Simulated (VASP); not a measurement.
Data:

```
Si
1.0
    0.00000     2.71455     2.71455
    2.71455     0.00000     2.71455
    2.71455     2.71455     0.00000
Si
2
Direct
  0.00000   0.00000   0.00000
  0.25000   0.25000   0.25000
```

Computed with MS2 meta-GGA, VASP's PBE PAW potentials (set 64) (plane waves; VASP 6.6.1). Numerical set-up: 520 eV cut-off, 9×9×9 Γ-centred mesh, tetrahedra with Blöchl corrections, potentials Si.

### Question
The job: Si (diamond), 2 atoms, MS2, static run plus bands along six high-symmetry lines of 10 k-points each, 520 eV, 9×9×9 Γ-centred mesh. Roughly how much core time does it take on a busy server core?

### Answer
About 80 core-seconds (one run on a shared machine, a rough figure). It had 35 irreducible k-points on the mesh besides those on the lines, 8 bands, up to 1089 plane waves and 21 electronic steps.

The compound is Si in the diamond structure. It was relaxed first.
